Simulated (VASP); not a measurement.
Calculation: TPSS meta-GGA, VASP's PBE PAW potentials (set 64) (plane waves; VASP).

VASP input:

**KPOINTS**
```
Automatic mesh
0
Gamma
7 7 4
0 0 0
```

File POSCAR:
```
PtS2
1
    1.7826102460    -3.0875715882     0.0000000000
    1.7826102460     3.0875715882    -0.0000000000
    0.0000000000    -0.0000000000     4.8186443933
Pt S
1 2
Direct
  0.0000000000   0.0000000000   0.0000000000
  0.3333330000   0.6666670000   0.2483778028
  0.6666670000   0.3333330000   0.7516221972
```

### INCAR
```
! general
SYSTEM   =  PtS2
PREC     =  Accurate
ENCUT    =  520   ! plane-wave cut-off (eV)
LREAL    =  .FALSE.
LASPH    =  .TRUE.   ! aspherical one-centre terms

! electronic loop
EDIFF    =  1E-6   ! SCF stop (eV)
NELM     =  100
ALGO     =  Normal   ! blocked Davidson
LMAXMIX  =  6   ! l cut-off of mixed one-centre charges
LMIXTAU  =  .TRUE.

! smearing
ISMEAR   =  0
SIGMA    =  0.05   ! width (eV)

! functional
METAGGA  =  TPSS

! ions
IBRION   =  2
NSW      =  60   ! most ionic steps
ISIF     =  3   ! ions, shape and volume
EDIFFG   =  -0.02   ! ionic stop

! output
LWAVE    =  .FALSE.
LCHARG   =  .FALSE.
```

POTCAR, in this order: Pt S (PBE.64 set). Program: vasp_std.

Energy and stress use the plane-wave basis of the starting cell. Without a dispersion term in the relaxation, distances and binding between the weakly bound layers, chains or molecules are unreliable, and so is what depends on them.

Task: Estimate the energy per atom (σ→0), volume per atom.

Result: 
| Property | Result |
|---|---|
| energy per atom (σ→0) | -8.682 eV/atom |
| volume per atom | 23.28 Å³/atom |

**OSZICAR**
```
...
DAV:   4    -0.260445231326E+02    0.32360E-06   -0.21380E-06   602   0.149E-02
  23 F= -.26044523E+02 E0= -.26044523E+02  d E =-.216871E-02
       N       E                     dE             d eps       ncg     rms          rms(c)
DAV:   1    -0.260445721212E+02   -0.48665E-04   -0.21655E-03   854   0.313E-01    0.462E-02
DAV:   2    -0.260445761106E+02   -0.39894E-05   -0.16503E-04  1078   0.109E-01    0.217E-02
DAV:   3    -0.260445763385E+02   -0.22793E-06   -0.12948E-05  1015   0.404E-02    0.121E-02
DAV:   4    -0.260445764423E+02   -0.10371E-06   -0.14379E-06   700   0.109E-02
  24 F= -.26044576E+02 E0= -.26044576E+02  d E =-.533096E-04
```

The compound is PtS2 in the 1T layered structure. This run relaxes it. Symmetry was kept, so distortions that lower it aren't found. The start is the result of an earlier pass. Here c grows from 4.82 to 6.35 Å on the starting cell's plane waves, so the effective cutoff along c ends well below 520 eV. The energy and volume are therefore provisional until the relaxation is restarted from the final cell.
